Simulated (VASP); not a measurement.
# CdC2 in VASP: a series of runs

Runs on CdC2. Level: PBE. Tasks: single point.

All numbers are computed with VASP 6.6.1; they aren't measurements. Logs are shortened: lines on timing, memory, paths and dates and some standing lists are left out, and cuts for length are marked.

## Step 1: The cell of the first run

The cell holds a sheet with vacuum, 3 atoms: a = 2.586 Å, b = 2.586 Å, c = 32.066 Å, α = 90.00°, β = 90.00°, γ = 120.00°.

The cell was built by a generator and needn't be a form met in nature.

## Step 2: Single point, PBE (species swapped into a sheet of the MB2-top type)

File INCAR:

```
SYSTEM = CdC2
PREC = Accurate
ENCUT = 520
EDIFF = 1E-6
ISMEAR = 0
SIGMA = 0.1
LREAL = .FALSE.
LASPH = .TRUE.
NELM = 100
ALGO = Fast
ISIF = 2
LWAVE = .FALSE.
LCHARG = .TRUE.
LDIPOL = .TRUE.
IDIPOL = 3
DIPOL = 0.5 0.5 0.231
GGA = PE
LELF = .TRUE.
LVHAR = .TRUE.
LVACPOTAV = .TRUE.
NBANDS = 17
```

File KPOINTS:

```
Automatic mesh
0
G
  24 24 1
  0 0 0
```

File POSCAR:

```
CdC2
1.0
    2.5859293105      0.0000000000      0.0000000000
   -1.2929646553      2.2394804753      0.0000000000
    0.0000000000      0.0000000000     32.0663277630
Cd C
1 2
Direct
    0.0000000000      1.0000000000      0.3301235654
    0.3333333333      0.6666666667      0.1812928773
    0.6666666667      0.3333333333      0.1812928773
```

Potentials or basis: VASP PAW PBE potentials, release 64 (Cd, C).

The run is started by

```
$ cat potpaw_PBE.64/Cd/POTCAR potpaw_PBE.64/C/POTCAR > POTCAR
$ mpirun -np 1 vasp_std > vasp.out
```

OUTCAR:

```text
SYSTEM = CdC2
   PREC = Accurate
   ENCUT = 520
   EDIFF = 1E-6
   ISMEAR = 0
   LREAL = .FALSE.
   LASPH = .TRUE.
   NELM = 100
   ISIF = 2
   GGA = PE

 ion  position               nearest neighbor table
   1  0.000  0.000  0.330-
   2  0.333  0.667  0.181-   3 1.49   3 1.49   3 1.49
   3  0.667  0.333  0.181-   2 1.49   2 1.49   2 1.49

  LATTYP: Found a hexagonal cell.
 ALAT       =     2.5859293105
 C/A-ratio  =    12.4003110343

  Lattice vectors:

 A1 = (   2.5859293105,   0.0000000000,   0.0000000000)
 A2 = (  -1.2929646553,   2.2394804753,   0.0000000000)
 A3 = (   0.0000000000,   0.0000000000,  32.0663277630)

Analysis of symmetry for initial positions (statically):
=====================================================================
 Subroutine PRICEL returns:
 Original cell was already a primitive cell.

 Routine SETGRP: Setting up the symmetry group for a
 hexagonal supercell.

 Subroutine GETGRP returns: Found 12 space group operations
 (whereof 12 operations were pure point group operations)
 out of a pool of 24 trial point group operations.

The static configuration has the point symmetry C_6v.

Analysis of symmetry for dynamics (positions and initial velocities):
=====================================================================
 Subroutine PRICEL returns:
 Original cell was already a primitive cell.

 Routine SETGRP: Setting up the symmetry group for a
 hexagonal supercell.

 Subroutine GETGRP returns: Found 12 space group operations
 (whereof 12 operations were pure point group operations)
 out of a pool of 24 trial point group operations.

The dynamic configuration has the point symmetry C_6v.

 Subroutine INISYM returns: Found 12 space group operations
 (whereof 12 operations are pure point group operations),
 and found     1 'primitive' translations

----------------------------------------------------------------------------------------

                                     Primitive cell

  volume of cell :     185.7005

  direct lattice vectors                    reciprocal lattice vectors
     2.585929311  0.000000000  0.000000000     0.386708173  0.223266068  0.000000000
    -1.292964655  2.239480475  0.000000000     0.000000000  0.446532136  0.000000000
     0.000000000  0.000000000 32.066327763     0.000000000  0.000000000  0.031185361

  length of vectors
     2.585929311  2.585929311 32.066327763     0.446532136  0.446532136  0.031185361

  position of ions in fractional coordinates (direct lattice)
     0.000000000  0.000000000  0.330123565
     0.333333333  0.666666667  0.181292877
     0.666666667  0.333333333  0.181292877

  ion indices of the primitive-cell ions
   primitive index   ion index
                 1           1
                 2           2
                 3           3

----------------------------------------------------------------------------------------

 KPOINTS: Automatic mesh

Automatic generation of k-mesh.
 Grid dimensions read from file:
 generate k-points for:   24   24    1

 Generating k-lattice:

  Cartesian coordinates                     Fractional coordinates (reciprocal lattice)
     0.016112841  0.009302753  0.000000000     0.041666667  0.000000000  0.000000000
     0.000000000  0.018605506  0.000000000     0.000000000  0.041666667  0.000000000
     0.000000000  0.000000000  0.031185361     0.000000000  0.000000000  1.000000000

  Length of vectors
     0.018605506  0.018605506  0.031185361

  Shift w.r.t. Gamma in fractional coordinates (k-lattice)
     0.000000000  0.000000000  0.000000000

 Subroutine IBZKPT returns following result:
 ===========================================

 Found     61 irreducible k-points:

 Following reciprocal coordinates:
            Coordinates               Weight
  0.000000  0.000000  0.000000      1.000000
  0.041667 -0.000000  0.000000      6.000000
  0.083333 -0.000000  0.000000      6.000000
  0.125000 -0.000000  0.000000      6.000000
  0.166667  0.000000  0.000000      6.000000
  0.208333 -0.000000  0.000000      6.000000
[... 16 lines left out ...]
  0.416667  0.041667  0.000000     12.000000
  0.458333  0.041667  0.000000     12.000000
 [... further k-points ...]
   k-points           NKPTS =     61   k-points in BZ     NKDIM =     61   number of bands    NBANDS=     17
   number of dos      NEDOS =    301   number of ions     NIONS =      3
   total plane-waves  NPLWV =  96000
   dimension x,y,z NGX =    20 NGY =   20 NGZ =  240
   dimension x,y,z NGXF=    40 NGYF=   40 NGZF=  480
   ions per type =               1   2
   NGX,Y,Z   is equivalent  to a cutoff of  12.86, 12.86, 12.44 a.u.
   NGXF,Y,Z  is equivalent  to a cutoff of  25.72, 25.72, 24.89 a.u.
 SYSTEM =  CdC2
   PREC   = accura    normal or accurate (medium, high low for compatibility)
   ISTART =      0    job   : 0-new  1-cont  2-samecut
   ICHARG =      2    charge: 1-file 2-atom 10-const
   ISPIN  =      1    spin polarized calculation?
   LNONCOLLINEAR =      F non collinear calculations
   LSORBIT =      F    spin-orbit coupling
   LASPH  =      T    aspherical Exc in radial PAW
   ENCUT  =  520.0 eV  38.22 Ry    6.18 a.u.   4.81  4.81 59.62*2*pi/ulx,y,z
   NELM   =    100;   NELMIN=  2; NELMDL= -5     # of ELM steps
   EDIFF  = 0.1E-05   stopping-criterion for ELM
   LREAL  =      F    real-space projection
   EDIFFG = 0.1E-04   stopping-criterion for IOM
   NSW    =      0    number of steps for IOM
   IBRION =     -1    ionic relax: 0-MD 1-quasi-New 2-CG
   NFREE  =      0    steps in history (QN), initial steepest desc. (CG)
   ISIF   =      2    stress and relaxation
   ISYM   =      2    0-nonsym 1-usesym 2-fastsym
   POTIM  = 0.5000    time-step for ionic-motion
   TEBEG  =    0.0;   TEEND  =   0.0 temperature during run
   PSTRESS=    0.0 pullay stress
   NELECT =      20.0000    total number of electrons
   NUPDOWN=      -1.0000    fix difference up-down
   EMIN   =  10.00;   EMAX   =-10.00  energy-range for DOS
   EFERMI =   0.00;   METHOD = LEGACY
   ISMEAR =     0;   SIGMA  =   0.10  broadening in eV -4-tet -1-fermi 0-gaus
   EFERMI_NEDOS =   21; number of points for ismear=-14 and -15
   IALGO  =     68    algorithm
   IMIX   =      4    mixing-type and parameters
     AMIX     =   0.40;   BMIX     =  1.00
     AMIX_MAG =   1.60;   BMIX_MAG =  1.00
  volume/ion in A,a.u.               =      61.90       417.72
  Fermi-wavevector in a.u.,A,eV,Ry     =   0.778898  1.471903  8.254406  0.606682
  Thomas-Fermi vector in A             =   1.881889
   LORBIT       =      0    0 simple, 1 ext, 2 COOP (PROOUT), +10 PAW based schemes
   GGA     = PE    functional components
   LHFCALC =     F    Hartree Fock is set to
   AEXX    =    0.0000 exact exchange contribution
   IVDW    =     0    specifies the selected vdW correction
   LEPSILON=     F    determine dielectric tensor
   LRPA    =     F    only Hartree local field effects (RPA)
 non-spin polarized calculation
 RMM-DIIS sequential band-by-band and
 Gauss-broadening in eV      SIGMA  =   0.10
  energy-cutoff  :      520.00
  volume of cell :      185.70
 maximum number of plane-waves:      5042
 NGX is ok and might be reduce to    20
   NGX =  9   NGY =  9   NGZ =119

 dipolmoment           0.000000      0.000000      0.000057 electrons x Angstroem

 number of electron      20.0000005 magnetization

 dipolmoment           0.000000      0.000000     -0.011854 electrons x Angstroem

 Free energy of the ion-electron system (eV)
  ---------------------------------------------------
  ext. energy  EPLUGINS =         0.00000000
  ---------------------------------------------------
  free energy    TOTEN  =       -18.04564812 eV

  energy without entropy =      -18.04074277  energy(sigma->0) =      -18.04319544

 E-fermi :  -2.4946     XC(G=0):  -2.7681

 val. band max:       -2.6123880414   @ k =   0.1250   0.0833   0.0000
 cond. band min:      -2.4911730162   @ k =   0.3750   0.1667   0.0000
 fundamental gap:      0.1212150252
 Fermi energy:        -2.4946089574

 k-point     1 :       0.0000    0.0000    0.0000
  band No.  band energies     occupation
      1     -21.1725      2.00000
      2     -13.8450      2.00000
      3     -12.4215      2.00000
      4     -12.4215      2.00000
      5     -10.8968      2.00000
      6     -10.8968      2.00000
[... 9 lines left out ...]
     16       4.6551      0.00000
     17       4.6558      0.00000

 k-point     2 :       0.0417   -0.0000    0.0000
  band No.  band energies     occupation
      1     -21.1348      2.00000
      2     -13.7984      2.00000
      3     -12.4401      2.00000
      4     -12.3872      2.00000
      5     -10.9421      2.00000
      6     -10.9032      2.00000
[... 9 lines left out ...]
     16       4.6715      0.00000
     17       4.8101      0.00000

 k-point     3 :       0.0833   -0.0000    0.0000
  band No.  band energies     occupation
      1     -21.0220      2.00000
      2     -13.6673      2.00000
      3     -12.4892      2.00000
      4     -12.2858      2.00000
      5     -11.0702      2.00000
      6     -10.9221      2.00000
[... 9 lines left out ...]
     16       2.4290      0.00000
     17       4.6923      0.00000

 k-point     4 :       0.1250   -0.0000    0.0000
  band No.  band energies     occupation
      1     -20.8343      2.00000
      2     -13.4852      2.00000
      3     -12.5419      2.00000
      4     -12.1220      2.00000
      5     -11.2616      2.00000
      6     -10.9520      2.00000
[... 9 lines left out ...]
     16       2.6735      0.00000
     17       4.6082      0.00000
[... 343 lines left out ...]
      1     -17.8594      2.00000
      2     -13.8569      2.00000
      3     -13.4262      2.00000
      4     -12.6267      2.00000
      5     -11.2853      2.00000
      6     -11.2496      2.00000
[... 9 lines left out ...]
     16       5.8837      0.00000
     17       6.3734      0.00000

 k-point    23 :       0.4167    0.0417    0.0000
  band No.  band energies     occupation
      1     -17.2013      2.00000
      2     -14.3053      2.00000
      3     -13.9391      2.00000
      4     -12.7211      2.00000
      5     -11.2744      2.00000
      6     -11.1607      2.00000
[... 9 lines left out ...]
     16       6.6644      0.00000
     17       7.1483      0.00000

 k-point    24 :       0.4583    0.0417    0.0000
  band No.  band energies     occupation
      1     -16.6282      2.00000
      2     -14.9902      2.00000
      3     -13.9816      2.00000
      4     -12.7690      2.00000
      5     -11.2873      2.00000
      6     -11.0988      2.00000
[... 9 lines left out ...]
     16       7.3015      0.00000
     17       8.0255      0.00000

 [... further k-points ...]

------------------------ aborting loop because EDIFF is reached ----------------------------------------

  FORCE on cell =-STRESS in cart. coord.  units (eV):
  Direction    XX          YY          ZZ          XY          YZ          ZX
  --------------------------------------------------------------------------------------
  -------------------------------------------------------------------------------------
  Total        0.3200007      0.3200007     -0.0073990     -0.0000000      0.0000000     -0.0000000
  in kB        2.7608854      2.7608854     -0.0638366     -0.0000000      0.0000000     -0.0000000
  external PRESSURE =       1.8193114 kB  Pullay stress =       0.0000000 kB

 VOLUME and BASIS-vectors are now :
 -----------------------------------------------------------------------------
  energy-cutoff  :      520.00
  volume of cell :      185.70
      direct lattice vectors                 reciprocal lattice vectors
     2.585929311  0.000000000  0.000000000     0.386708173  0.223266068  0.000000000
    -1.292964655  2.239480475  0.000000000     0.000000000  0.446532136  0.000000000
     0.000000000  0.000000000 32.066327763     0.000000000  0.000000000  0.031185361

 POSITION                                       TOTAL-FORCE (eV/Angst)
 -----------------------------------------------------------------------------------
      0.00000      0.00000     10.58585        -0.000000      0.000000      0.000700
     -0.00000      1.49299      5.81340        -0.000000     -0.000000     -0.000350
      1.29296      0.74649      5.81340         0.000000     -0.000000     -0.000350
 -----------------------------------------------------------------------------------
    total drift:                               -0.000000     -0.000000      0.000061

  FREE ENERGIE OF THE ION-ELECTRON SYSTEM (eV)
  ---------------------------------------------------
  free  energy   TOTEN  =       -18.0456481160 eV

  energy  without entropy=      -18.0407427686  energy(sigma->0) =      -18.04319544

 vacuum level on the upper side and lower side of the slab         1.501         1.872
```

It took 6.1 min on 1 thread of Intel Xeon Platinum 8488C (Sapphire Rapids), shared host; peak memory 0.41 GiB.

Results:

```yaml
Free_energy: -18.0456 eV
Band_gap_on_the_k_mesh: none (metal or under the smearing width)
Work_function_of_the_upper_face: 4.00 eV
Work_function_of_the_lower_face: 4.37 eV
```

[end of part 1 of 2]
